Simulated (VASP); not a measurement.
Calculation: PBEsol GGA, VASP's PBE PAW potentials (set 64) (plane waves; VASP 6.6.1).

A VASP calculation is set up with these files.

File POSCAR:
```
PbI2
1
    2.1153895278    -3.6639624265     0.0000000000
    2.1153895278     3.6639624265     0.0000000000
    0.0000000000     0.0000000000     6.5991601774
Pb I
1 2
Direct
  0.0000000000   0.0000000000   0.0000000000
  0.3333330000   0.6666670000   0.2948471068
  0.6666670000   0.3333330000   0.7051528932
```

**INCAR**
```
SYSTEM = PbI2
PREC = Accurate
ENCUT = 500
EDIFF = 1E-6
NELM = 100
ALGO = Normal
LREAL = .FALSE.
LASPH = .TRUE.
ISMEAR = 0
SIGMA = 0.05
GGA = PS
LMAXMIX = 4
LWAVE = .FALSE.
LCHARG = .FALSE.
IBRION = 2
ISIF = 3
NSW = 40
EDIFFG = -0.02
PSTRESS = 100
```

File KPOINTS:
```
Automatic mesh
0
Gamma
6 6 4
0 0 0
```

POTCAR, in this order: Pb_d I (PBE.64 set). Program: vasp_std.

What VASP printed:

**OSZICAR**
```
...
DAV:  10    -0.905843178901E+01   -0.20048E-04   -0.73005E-05  1166   0.634E-02    0.215E-02
DAV:  11    -0.905843576805E+01   -0.39790E-05   -0.77896E-06   926   0.213E-02    0.113E-02
DAV:  12    -0.905843599934E+01   -0.23129E-06   -0.83880E-07   640   0.768E-03
   1 F= -.26736044E+01 E0= -.26736044E+01  d E =-.267360E+01
       N       E                     dE             d eps       ncg     rms          rms(c)
DAV:   1    -0.138015782628E+02   -0.47431E+01   -0.15183E+02  1096   0.159E+02    0.155E+01
DAV:   2    -0.890312171793E+01    0.48985E+01   -0.10998E+01  1108   0.760E+01    0.473E+00
DAV:   3    -0.812490422772E+01    0.77822E+00   -0.29191E+00  1106   0.256E+01    0.203E+00
DAV:   4    -0.810969532674E+01    0.15209E-01   -0.12788E-01  1062   0.287E+00    0.143E+00
DAV:   5    -0.810960915956E+01    0.86167E-04   -0.22193E-02  1294   0.200E+00    0.529E-01
DAV:   6    -0.810984736189E+01   -0.23820E-03   -0.17719E-03   950   0.369E-01    0.931E-02
DAV:   7    -0.810983417995E+01    0.13182E-04   -0.15890E-04  1260   0.154E-01    0.483E-02
DAV:   8    -0.810983434714E+01   -0.16719E-06   -0.31705E-05  1008   0.536E-02    0.609E-03
DAV:   9    -0.810983394751E+01    0.39963E-06   -0.24578E-06   680   0.179E-02
   2 F= -.26625094E+01 E0= -.26625094E+01  d E =0.110951E-01
       N       E                     dE             d eps       ncg     rms          rms(c)
DAV:   1    -0.100166696102E+02   -0.19068E+01   -0.43709E+01  1096   0.114E+02    0.662E+00
DAV:   2    -0.894407604126E+01    0.10726E+01   -0.23446E+00  1096   0.242E+01    0.255E+00
DAV:   3    -0.871196227102E+01    0.23211E+00   -0.75677E-01  1112   0.127E+01    0.783E-01
DAV:   4    -0.870780792322E+01    0.41543E-02   -0.24248E-02  1204   0.153E+00    0.897E-01
DAV:   5    -0.870642441228E+01    0.13835E-02   -0.40704E-03  1178   0.668E-01    0.357E-01
DAV:   6    -0.870633313007E+01    0.91282E-04   -0.74488E-04   952   0.295E-01    0.482E-02
DAV:   7    -0.870633416009E+01   -0.10300E-05   -0.49614E-05   974   0.510E-02    0.132E-02
DAV:   8    -0.870633557422E+01   -0.14141E-05   -0.29775E-06   904   0.146E-02    0.453E-03
DAV:   9    -0.870633634822E+01   -0.77400E-06   -0.46725E-07   456   0.110E-02
   3 F= -.28048166E+01 E0= -.28048166E+01  d E =-.131212E+00
       N       E                     dE             d eps       ncg     rms          rms(c)
DAV:   1    -0.869749181786E+01    0.88438E-02   -0.16749E-02  1096   0.200E+00    0.137E-01
DAV:   2    -0.869703498700E+01    0.45683E-03   -0.94417E-04  1108   0.511E-01    0.497E-02
DAV:   3    -0.869694685418E+01    0.88133E-04   -0.30315E-04  1104   0.254E-01    0.172E-02
DAV:   4    -0.869694654589E+01    0.30829E-06   -0.89500E-06  1078   0.269E-02
   4 F= -.28048355E+01 E0= -.28048355E+01  d E =-.131231E+00
       N       E                     dE             d eps       ncg     rms          rms(c)
DAV:   1    -0.868931191823E+01    0.76349E-02   -0.10853E+00   884   0.997E+00    0.636E-01
DAV:   2    -0.868052336506E+01    0.87886E-02   -0.55308E-02  1008   0.249E+00    0.322E-01
DAV:   3    -0.867732397317E+01    0.31994E-02   -0.78507E-03  1096   0.128E+00    0.156E-01
DAV:   4    -0.867711059208E+01    0.21338E-03   -0.53053E-04  1308   0.260E-01    0.116E-01
DAV:   5    -0.867705600660E+01    0.54585E-04   -0.10373E-04   954   0.172E-01    0.241E-02
DAV:   6    -0.867705830726E+01   -0.23007E-05   -0.21192E-05  1048   0.393E-02    0.912E-03
DAV:   7    -0.867705813735E+01    0.16991E-06   -0.45264E-07   448   0.833E-03
   5 F= -.28224031E+01 E0= -.28224031E+01  d E =-.175676E-01
       N       E                     dE             d eps       ncg     rms          rms(c)
DAV:   1    -0.868247039731E+01   -0.54121E-02   -0.74834E+00   884   0.259E+01    0.172E+00
DAV:   2    -0.862041994275E+01    0.62050E-01   -0.40070E-01  1002   0.648E+00    0.840E-01
DAV:   3    -0.859849593794E+01    0.21924E-01   -0.53582E-02  1128   0.327E+00    0.427E-01
DAV:   4    -0.859691252073E+01    0.15834E-02   -0.34412E-03  1314   0.655E-01    0.312E-01
DAV:   5    -0.859649055581E+01    0.42196E-03   -0.73120E-04   934   0.444E-01    0.622E-02
DAV:   6    -0.859650538334E+01   -0.14828E-04   -0.14511E-04  1050   0.103E-01    0.235E-02
DAV:   7    -0.859650453518E+01    0.84816E-06   -0.45561E-06   882   0.249E-02
   6 F= -.28404009E+01 E0= -.28404009E+01  d E =-.355654E-01
       N       E                     dE             d eps       ncg     rms          rms(c)
DAV:   1    -0.860685298842E+01   -0.10348E-01   -0.68795E-02   888   0.255E+00    0.161E-01
DAV:   2    -0.860629391054E+01    0.55908E-03   -0.33966E-03  1024   0.638E-01    0.816E-02
DAV:   3    -0.860608340952E+01    0.21050E-03   -0.52945E-04  1102   0.338E-01    0.387E-02
DAV:   4    -0.860607009337E+01    0.13316E-04   -0.34915E-05  1306   0.651E-02    0.300E-02
DAV:   5    -0.860606549602E+01    0.45974E-05   -0.66608E-06   946   0.435E-02    0.620E-03
DAV:   6    -0.860606556302E+01   -0.67003E-07   -0.10996E-06   438   0.974E-03
   7 F= -.28405630E+01 E0= -.28405630E+01  d E =-.357275E-01
       N       E                     dE             d eps       ncg     rms          rms(c)
DAV:   1    -0.863793513921E+01   -0.31870E-01   -0.47481E-01   936   0.669E+00    0.497E-01
DAV:   2    -0.863255417665E+01    0.53810E-02   -0.16786E-02   992   0.158E+00    0.268E-01
DAV:   3    -0.863007406036E+01    0.24801E-02   -0.55946E-03  1242   0.113E+00    0.773E-02
DAV:   4    -0.863000427960E+01    0.69781E-04   -0.46185E-04   980   0.262E-01    0.306E-02
DAV:   5    -0.862999466269E+01    0.96169E-05   -0.54016E-05  1280   0.820E-02    0.228E-02
DAV:   6    -0.862999476125E+01   -0.98558E-07   -0.48418E-06   768   0.181E-02
   8 F= -.28424308E+01 E0= -.28424308E+01  d E =-.186779E-02
       N       E                     dE             d eps       ncg     rms          rms(c)
DAV:   1    -0.863765317749E+01   -0.76585E-02   -0.45045E-02   936   0.204E+00    0.153E-01
DAV:   2    -0.863715214157E+01    0.50104E-03   -0.15864E-03  1002   0.503E-01    0.826E-02
DAV:   3    -0.863691818192E+01    0.23396E-03   -0.52506E-04  1122   0.357E-01    0.239E-02
DAV:   4    -0.863691164488E+01    0.65370E-05   -0.51958E-05   980   0.826E-02    0.943E-03
DAV:   5    -0.863691046783E+01    0.11770E-05   -0.53383E-06  1058   0.258E-02    0.686E-03
DAV:   6    -0.863691043938E+01    0.28445E-07   -0.45375E-07   438   0.696E-03
   9 F= -.28425801E+01 E0= -.28425801E+01  d E =-.201711E-02
       N       E                     dE             d eps       ncg     rms          rms(c)
DAV:   1    -0.862269137548E+01    0.14219E-01   -0.21128E-01   984   0.489E+00    0.381E-01
DAV:   2    -0.861938822922E+01    0.33031E-02   -0.97742E-03  1032   0.120E+00    0.194E-01
DAV:   3    -0.861844209245E+01    0.94614E-03   -0.18532E-03  1116   0.579E-01    0.778E-02
DAV:   4    -0.861831211568E+01    0.12998E-03   -0.25464E-04  1280   0.210E-01    0.410E-02
DAV:   5    -0.861830119520E+01    0.10920E-04   -0.34279E-05  1204   0.782E-02    0.149E-02
DAV:   6    -0.861830129316E+01   -0.97966E-07   -0.61981E-06   860   0.246E-02
  10 F= -.28436612E+01 E0= -.28436612E+01  d E =-.108108E-02
       N       E                     dE             d eps       ncg     rms          rms(c)
DAV:   1    -0.860547819333E+01    0.12823E-01   -0.14024E-01   984   0.399E+00    0.311E-01
DAV:   2    -0.860327344674E+01    0.22047E-02   -0.65095E-03  1022   0.987E-01    0.158E-01
DAV:   3    -0.860264447474E+01    0.62897E-03   -0.12452E-03  1124   0.475E-01    0.632E-02
DAV:   4    -0.860255912538E+01    0.85349E-04   -0.16910E-04  1278   0.171E-01    0.334E-02
DAV:   5    -0.860255209729E+01    0.70281E-05   -0.23037E-05  1206   0.640E-02    0.123E-02
DAV:   6    -0.860255219781E+01   -0.10052E-06   -0.41339E-06   740   0.204E-02
  11 F= -.28439550E+01 E0= -.28439550E+01  d E =-.137491E-02
```

### OUTCAR
```
------------------------ aborting loop because EDIFF is reached ----------------------------------------
  FORCE on cell =-STRESS in cart. coord.  units (eV):
  Direction    XX          YY          ZZ          XY          YZ          ZX
  --------------------------------------------------------------------------------------
  Total        5.7643686      5.7643712      5.7894522      0.0000000      0.0000000     -0.0000000
  in kB      100.1002218    100.1002675    100.5358077      0.0000000      0.0000000     -0.0000000
  external PRESSURE =       0.2454323 kB  Pullay stress =     100.0000000 kB
  volume of cell :       92.26
      direct lattice vectors                 reciprocal lattice vectors
     2.006622179 -3.475572358  0.000000000     0.249174959 -0.143861197  0.000000000
     2.006622179  3.475572358  0.000000000     0.249174959  0.143861197 -0.000000000
    -0.000000000  0.000000000  6.614626776    -0.000000000 -0.000000000  0.151180109
  FREE ENERGIE OF THE ION-ELECTRON SYSTEM (eV)
  ---------------------------------------------------
  free  energy   TOTEN  =        -8.6025521978 eV

  energy  without entropy=       -8.6025521978  energy(sigma->0) =       -8.60255220
  enthalpy is  TOTEN    =        -2.8439550144 eV   P V=        5.7585971834

 reached required accuracy - stopping structural energy minimisation
```
(Selected blocks of OUTCAR.)

CONTCAR:
```
PbI2
   1.00000000000000
     2.0066221785637959   -3.4755723584657385    0.0000000000000000
     2.0066221785637959    3.4755723584657385    0.0000000000000000
    -0.0000000000000000    0.0000000000000001    6.6146267763169044
  Pb              I
     1     2
Direct
     0.0000000000000000    0.0000000000000000    0.0000000000000000
     0.3333330000000032    0.6666669999999968    0.3036761239592718
     0.6666669999999968    0.3333330000000032    0.6963238760407281
```

Energy and stress use the plane-wave basis of the starting cell. Without a dispersion term in the relaxation, distances and binding between the weakly bound layers, chains or molecules are unreliable, and so is what depends on them.

The compound is PbI2 in the 1T layered structure. This run relaxes it under an external pressure of 10 GPa. Symmetry was kept, so distortions that lower it aren't found.
